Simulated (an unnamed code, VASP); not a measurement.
Two plane-wave programs on ReTeO (H1 sheet)

The input POSCAR:

```
ReTeO
1.0
    2.9284434332      0.0000000000      0.0000000000
   -1.4642217166      2.5361064066      0.0000000000
    0.0000000000      0.0000000000     19.1314000000
Re O Te
1 1 1
Direct
    0.0000000000      0.0000000000      0.5275601473
    0.3333333333      0.6666666667      0.5818380998
    0.3333333333      0.6666666667      0.4181619002
```

INCAR.step1

```
SYSTEM = ReTeO
PREC = Accurate
ENCUT = 520
ISMEAR = -1
SIGMA = 0.02
LREAL = .False.
LASPH = .True.
NELM = 100
LDIPOL = .True.
IDIPOL = 3
DIPOL = 0.5 0.5 0.509
NBANDS = 16
GGA = PE
ALGO = Normal
EDIFF = 1E-4
LWAVE = .True.
LCHARG = .False.
```

The input INCAR.step2:

```
SYSTEM = ReTeO
PREC = Accurate
ENCUT = 520
EDIFF = 1E-6
ISMEAR = -1
SIGMA = 0.02
LREAL = .False.
LASPH = .True.
NELM = 100
ALGO = Normal
ISIF = 2
LWAVE = .False.
LCHARG = .False.
LDIPOL = .True.
IDIPOL = 3
DIPOL = 0.5 0.5 0.509
METAGGA = R2SCAN
LMIXTAU = .True.
NBANDS = 16
ISTART = 1
```

File KPOINTS:

```
regular mesh
0
Gamma
  18 18 1
  0 0 0
```

Input for the unnamed code:

```yaml
crystal:
  lattice:
    - [2.9284434332, 0.0, 0.0]
    - [-1.4642217166, 2.5361064066, 0.0]
    - [0.0, 0.0, 19.1314]
  atoms:
    - { symbol: Re, position: [0.0, 0.0, 0.5275601473] }
    - { symbol: O, position: [0.3333333333, 0.6666666667, 0.5818380998] }
    - { symbol: Te, position: [0.3333333333, 0.6666666667, 0.4181619002] }
kpoints:
  mp_grid: { grid: [18, 18, 1] }
  band_path:
    path:
      - [0.0, 0.0, 0.0]
      - [0.5, 0.0, 0.0]
      - [0.3333333333, 0.3333333333, 0.0]
      - [0.0, 0.0, 0.0]
      - [0.0, 0.0, 0.5]
      - [0.5, 0.0, 0.5]
      - [0.3333333333, 0.3333333333, 0.5]
      - [0.0, 0.0, 0.5]
      - [0.5, 0.0, 0.5]
    npoints: 8
scf:
  occupations: { method: fermi_dirac, width: 0.02 }
hamiltonian:
  xc: r2scan
  pseudopotentials: { kind: paw }
output:
  forces: true
  stress: true
  eigenvalues: true
efield:
  axis: 3
  amplitude: 0
  dipole_correction: true
```

Change from the starting cell: plane stretched by 0.95, PAW files.

Alike in both runs: task single point; functional r2SCAN; k mesh 18 × 18 × 1; occupations fermi-dirac, width 0.02 eV; no spin polarisation.

|  | VASP | unnamed code |
| --- | --- | --- |
| version | VASP 6.6.1 | unnamed code |
| potentials or method | VASP PAW PBE potentials, release 64 (Re, O, Te) | PAW with the unnamed code's default frozen-core files, scalar-relativistic |
| plane-wave cutoff (eV) | 520 | 500 |
| valence electrons in the cell | 19 | 37 |

VASP gave:

| Property | Result |
| --- | --- |
| rms of the force components (eV/Å) | 1.025 |

Question: Which values does the unnamed code return?

Answer: rms of the force components (eV/Å): 0.850.

Atom by atom the forces differ by 0.186 eV/Å (rms over components). The functional is the same, so the differences come from potentials, cutoffs and numerics. The two sets of potentials don't hold the same shells in valence.

Caveats: the PAW data sets were made with another functional, which shifts forces and pressure a little (VASP); an odd number of electrons without spin polarisation forces a metal; a magnetic or distorted state may lie lower. The runs have no spin-orbit coupling, so splittings on Re, Te are missing.

How long it took:

- unnamed code: 19 s of wall time on 2 threads of an Intel Xeon at 2.7 GHz, started by `dft run input.yaml --threads 2 --pin off --max-ram 4096MiB --backend cpu --events-out ev --progress --plain --runs-dir out`.

Each run was timed once on a host shared with other jobs, which can slow it. A run may also have computed things that aren't shown. The unnamed code was a development build.
